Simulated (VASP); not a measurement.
Level of theory: optB86b-vdW, VASP's PBE PAW potentials (set 64) (plane waves; VASP).

VASP input:

POSCAR:
```
Cr
1.0
  2.8800000000   0.0000000000   0.0000000000
  0.0000000000   2.8800000000   0.0000000000
  0.0000000000   0.0000000000   2.8800000000
Cr
2
Direct
  0.0000000000   0.0000000000   0.0000000000
  0.5000000000   0.5000000000   0.5000000000
```

### INCAR
```
SYSTEM=Cr
PREC=Accurate; ENCUT=520; LREAL=.FALSE.
LASPH=.TRUE.
EDIFF=1E-6; NELM=100; ALGO=Normal
LMAXMIX=4
ISMEAR=1; SIGMA=0.1
GGA=MK; LUSE_VDW=.TRUE.; AGGAC=0.0
PARAM1=0.1234; PARAM2=1.0
MAGMOM=1.5 -1.5
ISPIN=2
IBRION=2; NSW=60; ISIF=3
EDIFFG=-0.01
LWAVE=.FALSE.; LCHARG=.FALSE.; LORBIT=10
```

KPOINTS:
```
Automatic mesh
0
Gamma
11 11 11
0 0 0
```

POTCAR, in this order: Cr_pv (PBE.64 set). Program: vasp_std.

The resulting files:

### OSZICAR
```
       N       E                     dE             d eps       ncg     rms          rms(c)
DAV:   1     0.235362972630E+03    0.23536E+03   -0.14299E+04  3600   0.182E+03
DAV:   2    -0.828317620186E+01   -0.24365E+03   -0.24203E+03  3792   0.500E+02
DAV:   3    -0.164173385487E+02   -0.81342E+01   -0.80522E+01  4648   0.104E+02
DAV:   4    -0.165246527307E+02   -0.10731E+00   -0.10723E+00  4320   0.121E+01
DAV:   5    -0.165269196657E+02   -0.22669E-02   -0.22669E-02  4960   0.138E+00    0.184E+01
DAV:   6    -0.134071863560E+02    0.31197E+01   -0.19616E+01  3952   0.531E+01    0.499E+00
DAV:   7    -0.134250985783E+02   -0.17912E-01   -0.29857E-01  3936   0.770E+00    0.292E+00
DAV:   8    -0.134230409954E+02    0.20576E-02   -0.20579E-02  4432   0.176E+00    0.112E+00
DAV:   9    -0.134156420466E+02    0.73989E-02   -0.26399E-02  4472   0.145E+00    0.296E-01
DAV:  10    -0.134164541081E+02   -0.81206E-03   -0.21179E-03  5120   0.511E-01    0.139E-01
DAV:  11    -0.134166731609E+02   -0.21905E-03   -0.17804E-03  5016   0.247E-01    0.102E-01
DAV:  12    -0.134168777513E+02   -0.20459E-03   -0.46166E-03  4560   0.429E-01    0.377E-02
DAV:  13    -0.134168943667E+02   -0.16615E-04   -0.97855E-05  4032   0.105E-01    0.267E-02
DAV:  14    -0.134169053361E+02   -0.10969E-04   -0.16691E-04  4624   0.742E-02    0.142E-02
DAV:  15    -0.134169091882E+02   -0.38521E-05   -0.92151E-05  4568   0.565E-02    0.275E-03
DAV:  16    -0.134169093170E+02   -0.12879E-06   -0.40635E-06  3200   0.158E-02
   1 F= -.13416909E+02 E0= -.13417110E+02  d E =-.134169E+02  mag=     0.0000
       N       E                     dE             d eps       ncg     rms          rms(c)
DAV:   1    -0.177861391401E+02   -0.43692E+01   -0.96244E+01  3616   0.142E+02    0.213E+01
DAV:   2    -0.134871109486E+02    0.42990E+01   -0.23619E+01  3760   0.610E+01    0.518E+00
DAV:   3    -0.134295317222E+02    0.57579E-01   -0.39459E-01  4128   0.700E+00    0.335E+00
DAV:   4    -0.133996932352E+02    0.29838E-01   -0.31109E-02  3856   0.248E+00    0.209E+00
DAV:   5    -0.133915129440E+02    0.81803E-02   -0.28089E-02  4352   0.176E+00    0.233E-01
DAV:   6    -0.133921585960E+02   -0.64565E-03   -0.52290E-03  4224   0.625E-01    0.187E-01
DAV:   7    -0.133926431467E+02   -0.48455E-03   -0.69765E-03  4688   0.739E-01    0.135E-01
DAV:   8    -0.133928575009E+02   -0.21435E-03   -0.14802E-03  4480   0.277E-01    0.120E-01
DAV:   9    -0.133927642737E+02    0.93227E-04   -0.32681E-04  4624   0.189E-01    0.123E-01
DAV:  10    -0.133929828485E+02   -0.21857E-03   -0.14005E-03  4688   0.315E-01    0.111E-01
DAV:  11    -0.133947160776E+02   -0.17332E-02   -0.20476E-01  4688   0.364E+00    0.525E-02
DAV:  12    -0.133947633597E+02   -0.47282E-04   -0.21436E-03  4048   0.564E-01    0.617E-02
DAV:  13    -0.133946247859E+02    0.13857E-03   -0.23476E-03  4688   0.378E-01    0.747E-02
DAV:  14    -0.133949558407E+02   -0.33105E-03   -0.22106E-02  4752   0.126E+00    0.345E-02
DAV:  15    -0.133949928605E+02   -0.37020E-04   -0.78933E-04  4416   0.269E-01    0.400E-02
DAV:  16    -0.133950390503E+02   -0.46190E-04   -0.25933E-03  4736   0.420E-01    0.270E-02
DAV:  17    -0.133950523643E+02   -0.13314E-04   -0.57726E-03  4640   0.633E-01    0.109E-02
DAV:  18    -0.133950608775E+02   -0.85133E-05   -0.11692E-04  3600   0.128E-01    0.514E-03
DAV:  19    -0.133950606798E+02    0.19768E-06   -0.26965E-06  2944   0.150E-02
   2 F= -.13395061E+02 E0= -.13394442E+02  d E =0.218486E-01  mag=     0.0000
       N       E                     dE             d eps       ncg     rms          rms(c)
DAV:   1    -0.148145588655E+02   -0.14195E+01   -0.30799E+01  3744   0.861E+01    0.929E+00
DAV:   2    -0.134884356052E+02    0.13261E+01   -0.91645E+00  3776   0.331E+01    0.137E+00
DAV:   3    -0.134607842070E+02    0.27651E-01   -0.10610E-01  3648   0.407E+00    0.835E-01
DAV:   4    -0.134505138826E+02    0.10270E-01   -0.22225E-02  3792   0.192E+00    0.175E-01
DAV:   5    -0.134502682900E+02    0.24559E-03   -0.27020E-03  4048   0.595E-01    0.929E-02
DAV:   6    -0.134502530553E+02    0.15235E-04   -0.88072E-05  5552   0.825E-02    0.625E-02
DAV:   7    -0.134502645329E+02   -0.11478E-04   -0.16813E-04  3776   0.117E-01    0.374E-02
DAV:   8    -0.134502449851E+02    0.19548E-04   -0.48457E-05  3744   0.672E-02    0.464E-03
DAV:   9    -0.134502448723E+02    0.11276E-06   -0.47555E-07  1824   0.663E-03
   3 F= -.13450245E+02 E0= -.13449893E+02  d E =-.333356E-01  mag=     0.0000
       N       E                     dE             d eps       ncg     rms          rms(c)
DAV:   1    -0.134690731684E+02   -0.18828E-01   -0.40620E-01  3728   0.957E+00    0.114E+00
DAV:   2    -0.134516365555E+02    0.17437E-01   -0.11273E-01  3792   0.380E+00    0.194E-01
DAV:   3    -0.134513292424E+02    0.30731E-03   -0.85257E-04  3696   0.354E-01    0.117E-01
DAV:   4    -0.134511792145E+02    0.15003E-03   -0.29891E-04  3744   0.218E-01    0.198E-02
DAV:   5    -0.134511748310E+02    0.43835E-05   -0.21914E-05  4192   0.562E-02    0.106E-02
DAV:   6    -0.134511735890E+02    0.12420E-05   -0.93198E-06  4176   0.365E-02    0.884E-03
DAV:   7    -0.134511726545E+02    0.93450E-06   -0.97832E-06  3808   0.360E-02
   4 F= -.13451173E+02 E0= -.13450793E+02  d E =-.342633E-01  mag=    -0.0000
```

File OUTCAR:
```
------------------------ aborting loop because EDIFF is reached ----------------------------------------
  FORCE on cell =-STRESS in cart. coord.  units (eV):
  Direction    XX          YY          ZZ          XY          YZ          ZX
  --------------------------------------------------------------------------------------
  Total       -0.0082977     -0.0082977     -0.0082977      0.0000000      0.0000000      0.0000000
  in kB       -0.5893756     -0.5893756     -0.5893756      0.0000000      0.0000000      0.0000000
  external PRESSURE =      -0.5893756 kB  Pullay stress =       0.0000000 kB
  volume of cell :       22.56
      direct lattice vectors                 reciprocal lattice vectors
     2.825484123 -0.000000000  0.000000000     0.353921649  0.000000000 -0.000000000
    -0.000000000  2.825484123 -0.000000000     0.000000000  0.353921649  0.000000000
     0.000000000 -0.000000000  2.825484123    -0.000000000  0.000000000  0.353921649
 POSITION                                       TOTAL-FORCE (eV/Angst)
 -----------------------------------------------------------------------------------
      2.82548      2.82548      2.82548        -0.000000      0.000000      0.000000
      1.41274      1.41274      1.41274         0.000000     -0.000000     -0.000000
 -----------------------------------------------------------------------------------
    total drift:                                0.000000      0.000000     -0.000000
  FREE ENERGIE OF THE ION-ELECTRON SYSTEM (eV)
  ---------------------------------------------------
  free  energy   TOTEN  =       -13.4511726545 eV

  energy  without entropy=      -13.4500350093  energy(sigma->0) =      -13.45079344

 total charge

# of ion       s       p       d       tot
------------------------------------------
    1        0.432   6.420   4.256  11.109
    2        0.432   6.420   4.256  11.109
--------------------------------------------------
tot          0.865  12.841   8.512  22.217

 magnetization (x)

# of ion       s       p       d       tot
------------------------------------------
    1       -0.000  -0.000  -0.017  -0.017
    2        0.000   0.000   0.017   0.017
--------------------------------------------------
tot          0.000   0.000   0.000   0.000

 reached required accuracy - stopping structural energy minimisation
```
(Selected blocks of OUTCAR.)

CONTCAR:
```
Cr
   1.00000000000000
     2.8254841228431555   -0.0000000000000000    0.0000000000000000
    -0.0000000000000000    2.8254841228431555   -0.0000000000000000
     0.0000000000000000   -0.0000000000000000    2.8254841228431555
  Cr
     2
Direct
     1.0000000000000000    1.0000000000000000    1.0000000000000000
     0.5000000000000000    0.5000000000000000    0.5000000000000000
```

Energy and stress use the plane-wave basis of the starting cell.

The crystal is bcc Cr, started with antiferromagnetic moments of ±1.5 μB. This run relaxes it. The moments fell to about 0.02 μB per atom, so the final cell and energy are those of a practically non-magnetic state; no other magnetic solution was tried here. Symmetry was kept, so distortions that lower it aren't found.
